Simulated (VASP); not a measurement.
Calculation: PBE GGA, VASP's PBE PAW potentials (set 64) (plane waves; VASP).

VASP ran on this input.

POSCAR:
```
InAgO2
6.646080
  0.2511196483   0.1449840621   0.9570362885
 -0.2511196483   0.1449840621   0.9570362885
  0.0000000000  -0.2899679705   0.9570362884
In Ag O
1 1 2
Cartesian
  0.0000000000   0.0000000768   1.4355544327
  0.0000000000   0.0000000000   0.0000000000
  0.0000000000   0.0000001368   2.5555003741
 -0.0000000000   0.0000000169   0.3156084913
```

INCAR:
```
# general
SYSTEM  = InAgO2
PREC    = Accurate
ENCUT   = 500
LREAL   = .FALSE.   # projection in real space or not
LASPH   = .TRUE.   # aspherical one-centre terms
ICHARG  = 11   # fixed density

# electronic loop
EDIFF   = 1E-6   # SCF stop (eV)
NELM    = 100   # most electronic steps
ALGO    = Normal   # blocked Davidson
LMAXMIX = 4   # l cut-off of mixed one-centre charges

# smearing
ISMEAR  = 0   # Gaussian
SIGMA   = 0.05

# functional
GGA     = PE   # PBE

# output
LWAVE   = .FALSE.
LCHARG  = .FALSE.
```

File KPOINTS:
```
k-points along high-symmetry lines
12
Line-mode
Reciprocal
  0.000000   0.000000   0.000000 ! GAMMA
  0.500000   0.500000   0.500000 ! T

  0.500000   0.500000   0.500000 ! T
  0.818283   0.181717   0.500000 ! H_2

  0.500000  -0.181717   0.181717 ! H_0
  0.500000   0.000000   0.000000 ! L

  0.500000   0.000000   0.000000 ! L
  0.000000   0.000000   0.000000 ! GAMMA

  0.000000   0.000000   0.000000 ! GAMMA
  0.340858  -0.340858   0.000000 ! S_0

  0.659142   0.000000   0.340858 ! S_2
  0.500000   0.000000   0.500000 ! F

  0.500000   0.000000   0.500000 ! F
  0.000000   0.000000   0.000000 ! GAMMA
```

POTCAR, in this order: In_d Ag O (PBE.64 set). Program: vasp_std. Read from the step before: CHGCAR.

The resulting files:

OUTCAR:
```
 ion  position               nearest neighbor table
   1  0.500  0.500  0.500-   4 2.21   4 2.21   3 2.21   3 2.21   4 2.21   3 2.21   2 3.72   2 3.72
                             2 3.72   2 3.72   2 3.72   2 3.72
   2  0.000  0.000  0.000-   3 2.10   4 2.10   1 3.72   1 3.72   1 3.72   1 3.72   1 3.72   1 3.72
  LATTYP: Found a trigonal (rhomboedric) cell.
 ALAT       =     6.6460797128
 COS(alpha) =     0.8738778128
 Subroutine PRICEL returns:
 Original cell was already a primitive cell.
 Subroutine GETGRP returns: Found 12 space group operations
The static configuration has the point symmetry D_3d.
The dynamic configuration has the point symmetry D_3d.
 Subroutine INISYM returns: Found 12 space group operations
   k-points           NKPTS =     84   k-points in BZ     NKDIM =     84   number of bands    NBANDS=     22
   number of dos      NEDOS =    301   number of ions     NIONS =      4
   total plane-waves  NPLWV = 110592
   dimension x,y,z NGX =    48 NGY =   48 NGZ =   48
   dimension x,y,z NGXF=    96 NGYF=   96 NGZF=   96
   ions per type =               1   1   2
   PREC   = accura    normal or accurate (medium, high low for compatibility)
   ISTART =      0    job   : 0-new  1-cont  2-samecut
   ICHARG =     11    charge: 1-file 2-atom 10-const
   ISPIN  =      1    spin polarized calculation?
   LNONCOLLINEAR =      F non collinear calculations
   LSORBIT =      F    spin-orbit coupling
   INIWAV =      1    electr: 0-lowe 1-rand  2-diag
   ENCUT  =  500.0 eV  36.75 Ry    6.06 a.u.  12.12 12.12 12.12*2*pi/ulx,y,z
   NELM   =    100;   NELMIN=  2; NELMDL= -5     # of ELM steps
   EDIFF  = 0.1E-05   stopping-criterion for ELM
   LREAL  =      F    real-space projection
   NLSPLINE    = F    spline interpolate recip. space projectors
   LMAXMIX     =    4 max onsite mixed and CHGCAR
   VOSKOWN=      0    Vosko Wilk Nusair interpolation
   EDIFFG = 0.1E-04   stopping-criterion for IOM
   NSW    =      0    number of steps for IOM
   NBLOCK =      1;   KBLOCK =      1    inner block; outer block
   IBRION =     -1    ionic relax: 0-MD 1-quasi-New 2-CG
   NFREE  =      0    steps in history (QN), initial steepest desc. (CG)
   ISIF   =      2    stress and relaxation
   ISYM   =      2    0-nonsym 1-usesym 2-fastsym
   TEIN   =    0.0    initial temperature
   TEBEG  =    0.0;   TEEND  =   0.0 temperature during run
   SMASS  =  -3.00    Nose mass-parameter (am)
   PSTRESS=    0.0 pullay stress
   NELECT =      36.0000    total number of electrons
   EFERMI =   0.00;   METHOD = LEGACY
   ISMEAR =     0;   SIGMA  =   0.05  broadening in eV -4-tet -1-fermi 0-gaus
   IALGO  =     38    algorithm
   LDIAG  =      T    sub-space diagonalisation (order eigenvalues)
   IMIX   =      4    mixing-type and parameters
     AMIX     =   0.40;   BMIX     =  1.00
     AMIX_MAG =   1.60;   BMIX_MAG =  1.00
     AMIN     =   0.10
   GGA     = PE    functional components
   VOSKOWN =     0    Vosko Wilk Nusair interpolation
   LHFCALC =     F    Hartree Fock is set to
   LHFONE  =     F    Hartree Fock one center treatment
   AEXX    =    0.0000 exact exchange contribution
   IVDW    =     0    specifies the selected vdW correction
   LEPSILON=     F    determine dielectric tensor
   LRPA    =     F    only Hartree local field effects (RPA)
  energy-cutoff  :      500.00
  volume of cell :       61.37
      direct lattice vectors                 reciprocal lattice vectors
     1.668961272  0.963575676  6.360539736     0.299587539  0.172966929  0.052406445
    -1.668961272  0.963575676  6.360539736    -0.299587539  0.172966929  0.052406445
     0.000000000 -1.927150330  6.360539736     0.000000000 -0.345933858  0.052406473
 k-point     1 :   0.0000 0.0000 0.0000  plane waves:    1523
 k-point     2 :   0.0455 0.0455 0.0455  plane waves:    1520
 k-point     3 :   0.0909 0.0909 0.0909  plane waves:    1526
 k-point     4 :   0.1364 0.1364 0.1364  plane waves:    1523
 k-point     5 :   0.1818 0.1818 0.1818  plane waves:    1529
 k-point     6 :   0.2273 0.2273 0.2273  plane waves:    1526
 k-point     7 :   0.2727 0.2727 0.2727  plane waves:    1544
 k-point     8 :   0.3182 0.3182 0.3182  plane waves:    1553
...
```

### OSZICAR
```
       N       E                     dE             d eps       ncg     rms          rms(c)
DAV:   1     0.340172881047E+03    0.34017E+03   -0.18042E+04  3724   0.196E+03
DAV:   2     0.153070971796E+02   -0.32487E+03   -0.31315E+03  4098   0.484E+02
DAV:   3    -0.175455124310E+02   -0.32853E+02   -0.32127E+02  4510   0.148E+02
DAV:   4    -0.185546266278E+02   -0.10091E+01   -0.10069E+01  4076   0.276E+01
DAV:   5    -0.185907929371E+02   -0.36166E-01   -0.36160E-01  5422   0.516E+00
DAV:   6    -0.185916040043E+02   -0.81107E-03   -0.81105E-03  4378   0.601E-01
DAV:   7    -0.185916391715E+02   -0.35167E-04   -0.35167E-04  5612   0.109E-01
DAV:   8    -0.185916394114E+02   -0.23985E-06   -0.23989E-06  3422   0.971E-03
   1 F= -.18591639E+02 E0= -.18591623E+02  d E =-.337808E-04
```

**OUTCAR**
```
 val. band max:        4.8231290713   @ k =   0.5868   0.0000   0.4132

 cond. band min:       5.0392854514   @ k =   0.0000   0.0000   0.0000



 k-point     1 :       0.0000    0.0000    0.0000
  band No.  band energies     occupation
      1     -13.4783      2.00000
      2     -12.2844      2.00000
      3      -8.4447      2.00000
      4      -8.4447      2.00000
      5      -8.3445      2.00000
      6      -8.1013      2.00000
      7      -8.1013      2.00000
      8      -1.0883      2.00000
      9       1.5880      2.00000
     10       1.9785      2.00000
     11       1.9785      2.00000
     12       2.1155      2.00000
     13       2.1155      2.00000
     14       2.3817      2.00000
     15       2.8632      2.00000
     16       2.8632      2.00000
     17       4.1278      2.00000
     18       4.1278      2.00000
     19       5.0393      0.00292
     20       9.3228      0.00000
     21       9.9300      0.00000
     22      15.3871      0.00000

 k-point     2 :       0.0455    0.0455    0.0455
  band No.  band energies     occupation
      1     -13.4765      2.00000
      2     -12.2870      2.00000
      3      -8.4447      2.00000
      4      -8.4447      2.00000
      5      -8.3441      2.00000
      6      -8.1013      2.00000
      7      -8.1013      2.00000
      8      -1.0759      2.00000
      9       1.5862      2.00000
     10       1.9730      2.00000
     11       1.9730      2.00000
     12       2.1155      2.00000
     13       2.1155      2.00000
     14       2.3485      2.00000
     15       2.8732      2.00000
     16       2.8732      2.00000
     17       4.1232      2.00000
     18       4.1232      2.00000
     19       5.0711      0.00011
     20       9.2982      0.00000
     21       9.9506      0.00000
     22      15.3594      0.00000

 k-point     3 :       0.0909    0.0909    0.0909
  band No.  band energies     occupation
      1     -13.4714      2.00000
      2     -12.2950      2.00000
...
```

The density is held fixed in this step, so its total energy and stress have no physical meaning. Unless said otherwise, spin-orbit coupling is left out, though it shifts the bands of the heavy elements here.

The structure comes from a computed database's InAgO2 entry (R-3m); how it stands against other phases isn't given here. It was relaxed first.
